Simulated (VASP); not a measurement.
VASP runs on SrZn$_{2}$Sb$_{2}$ (space group P-3m1) share one base input (PBE GGA, plane waves, VASP's PBE PAW potentials (set 64)) and change the settings named in each case.

### KPOINTS
```
Automatic mesh
0
Gamma
7 7 4
0 0 0
```

POSCAR:
```
Sr(ZnSb)2
1
    4.5128600000     0.0000000000     0.0000000000
   -2.2564300000     3.9082510000     0.0000000000
    0.0000000000     0.0000000000     7.7399000000
Sr Zn Sb
1 2 2
Direct
  0.0000000000   0.0000000000   0.0000000000
  0.6666670000   0.3333330000   0.3661500000
  0.3333330000   0.6666670000   0.6338500000
  0.3333330000   0.6666670000   0.2720300000
  0.6666670000   0.3333330000   0.7279700000
```

### INCAR
```
SYSTEM = Sr(ZnSb)2
PREC = Accurate; ENCUT = 400; LREAL = .FALSE.
LASPH = .TRUE.
EDIFF = 1E-6; NELM = 100; ALGO = Normal
LMAXMIX = 4
ISMEAR = 1; SIGMA = 0.1
GGA = PE
ISIF = 2
LWAVE = .FALSE.; LCHARG = .FALSE.
```

POTCAR, in this order: Sr_sv Zn Sb (PBE.64 set). Program: vasp_std.

```json
[
 {"change": "base run", "E(σ→0) (eV/atom)": "-2.9055", "pressure (GPa)": "1.09", "largest force (eV/Å)": "0.107", "−TS (eV)": "0.0004"},
 {"change": "LDAU = .TRUE., LDAUJ = 0 0 0, LDAUL = -1 2 -1, LDAUTYPE = 2, LDAUU = 0 1.0 0", "E(σ→0) (eV/atom)": "-2.8599", "pressure (GPa)": "1.04", "largest force (eV/Å)": "0.101", "−TS (eV)": "0.0003"},
 {"change": "LDAU = .TRUE., LDAUJ = 0 0 0, LDAUL = -1 2 -1, LDAUTYPE = 2, LDAUU = 0 2.0 0", "E(σ→0) (eV/atom)": "-2.8175", "pressure (GPa)": "0.98", "largest force (eV/Å)": "0.093", "−TS (eV)": "0.0001"},
 {"change": "LDAU = .TRUE., LDAUJ = 0 0 0, LDAUL = -1 2 -1, LDAUTYPE = 2, LDAUU = 0 3.0 0", "E(σ→0) (eV/atom)": "-2.7782", "pressure (GPa)": "0.91", "largest force (eV/Å)": "0.083", "−TS (eV)": "0.0001"},
 {"change": "LDAU = .TRUE., LDAUJ = 0 0 0, LDAUL = -1 2 -1, LDAUTYPE = 2, LDAUU = 0 4.0 0", "E(σ→0) (eV/atom)": "-2.7421", "pressure (GPa)": "0.83", "largest force (eV/Å)": "0.069", "−TS (eV)": "0.0002"},
 {"change": "LDAU = .TRUE., LDAUJ = 0 0 0, LDAUL = -1 2 -1, LDAUTYPE = 2, LDAUU = 0 5.0 0", "E(σ→0) (eV/atom)": "-2.7090", "pressure (GPa)": "0.73", "largest force (eV/Å)": "0.051", "−TS (eV)": "0.0002"},
 {"change": "LDAU = .TRUE., LDAUJ = 0 0 0, LDAUL = -1 2 -1, LDAUTYPE = 2, LDAUU = 0 6.0 0", "E(σ→0) (eV/atom)": "-2.6791", "pressure (GPa)": "0.63", "largest force (eV/Å)": "0.043", "−TS (eV)": "0.0001"},
 {"change": "LDAU = .TRUE., LDAUJ = 0 0 0, LDAUL = -1 2 -1, LDAUTYPE = 2, LDAUU = 0 8.0 0", "E(σ→0) (eV/atom)": "-2.6286", "pressure (GPa)": "0.37", "largest force (eV/Å)": "0.064", "−TS (eV)": "-0.0003"},
 {"change": "LDAU = .TRUE., LDAUJ = 0 0 0, LDAUL = -1 2 -1, LDAUTYPE = 2, LDAUU = 0 5.0 0, LMAXMIX = 2", "E(σ→0) (eV/atom)": "-2.7090", "pressure (GPa)": "0.74", "largest force (eV/Å)": "0.051", "−TS (eV)": "0.0002"}
]
```
 Energies of different potentials or functionals have different zeros. Unless said otherwise, spin-orbit coupling is left out, though it shifts the bands of the heavy elements here.

Left out are runs that ran out of time, are held back, or changed the cell or the kind of run, fixed moments of cells without a moment, rows past the twelfth, gaps on odd meshes, pressures of charged cells and columns that move by less than the noise.

The structure comes from a computed database's SrZn2Sb2 entry (P-3m1); how it stands against other phases isn't given here. The cell was not relaxed at this level, forces remain on its atoms.
